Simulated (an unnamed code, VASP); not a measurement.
## One calculation of Si4Hg, two programs

Contents of INCAR:

```
SYSTEM = Si4Hg
PREC = Accurate
ENCUT = 600
EDIFF = 1E-6
ISMEAR = 0
SIGMA = 0.1
LREAL = .FALSE.
LASPH = .TRUE.
NELM = 100
ALGO = Normal
ISIF = 3
LWAVE = .FALSE.
LCHARG = .FALSE.
GGA = PE
IBRION = 2
NSW = 90
EDIFFG = -0.04
```

KPOINTS

```
Automatic mesh
0
G
  4 4 4
  0 0 0
```

The input POSCAR:

```
Si4Hg
1.0
   -2.7614661000      2.7614661000      2.7614661000
    2.7614661000     -2.7614661000      2.7614661000
    2.7614661000      2.7614661000     -2.7614661000
Si Hg
4 1
Direct
    0.5000000000      0.5000000000      0.5000000000
    0.5000000000      0.0000000000      0.0000000000
    0.0000000000      0.0000000000      0.5000000000
    0.0000000000      0.5000000000      0.0000000000
    0.0000000000      0.0000000000      0.0000000000
```

Input for the unnamed code:

```yaml
crystal:
  lattice:
    - [-2.7614661, 2.7614661, 2.7614661]
    - [2.7614661, -2.7614661, 2.7614661]
    - [2.7614661, 2.7614661, -2.7614661]
  atoms:
    - { symbol: Si, position: [0.5, 0.5, 0.5] }
    - { symbol: Si, position: [0.5, 0.0, 0.0] }
    - { symbol: Si, position: [0.0, 0.0, 0.5] }
    - { symbol: Si, position: [0.0, 0.5, 0.0] }
    - { symbol: Hg, position: [0.0, 0.0, 0.0] }
basis:
  ecutwfc: 420
kpoints:
  mp_grid: { grid: [4, 4, 4] }
hamiltonian:
  xc: pbe
scf:
  occupations: { method: gaussian, width: 0.1 }
  lower_state_search: "off"
output:
  forces: true
  stress: true
  eigenvalues: true
relax:
  adjacent_minimum: "off"
  f_tol: 0.04
  max_steps: 70
  cell: { stress_tol: 0.4 }
```

Change from the starting cell: species swapped into the Hg4Pt type (Im-3m, No. 229).

Alike in both runs: task relaxation of cell and atoms; functional PBE; k mesh 4 × 4 × 4; occupations gaussian, width 0.1 eV; no spin polarisation.

```csv
,VASP,unnamed code
version,VASP 6.6.1,unnamed code
potentials or method,"VASP PAW PBE potentials, release 64 (Si, Hg)","scalar-relativistic, plane waves, PAW"
plane-wave cutoff (eV),600,420
valence electrons in the cell,28,36
```

The unnamed code gave:

- gap on the k mesh at the Fermi level, each at its own relaxed structure (eV): none
- relaxed volume (Å³/atom): 21.94
- relaxed cell length with the largest relative difference (Å): 5.223
- energy change over the relaxation (meV/atom): -375

Q: What did VASP give for the same quantities?

A: gap on the k mesh at the Fermi level, each at its own relaxed structure (eV): none; relaxed volume (Å³/atom): 22.08; relaxed cell length with the largest relative difference (Å): 5.235; energy change over the relaxation (meV/atom): -391.

A gap of «none» marks a metal or a gap that the smearing closes. The two sets of potentials don't hold the same shells in valence.

Caveats: the k mesh is coarse (spacing up to 0.40 Å⁻¹), so the values aren't converged; the volume moved by over 15 % (VASP). Spin-orbit coupling is left out, which matters for the levels of Hg.

Run times:

- unnamed code: 8.9 s of wall time on 1 thread of an Arm Neoverse V1, started by `dft run input.yaml --threads 1 --pin off --max-ram 2048MiB --backend cpu --events-out ev --progress --plain --runs-dir out`.

Each time is that of a single run on a shared host, so it is rough. The unnamed code's time covers its whole relaxation, of 6 steps. The unnamed code was a development build. These times show the scale of the cost.
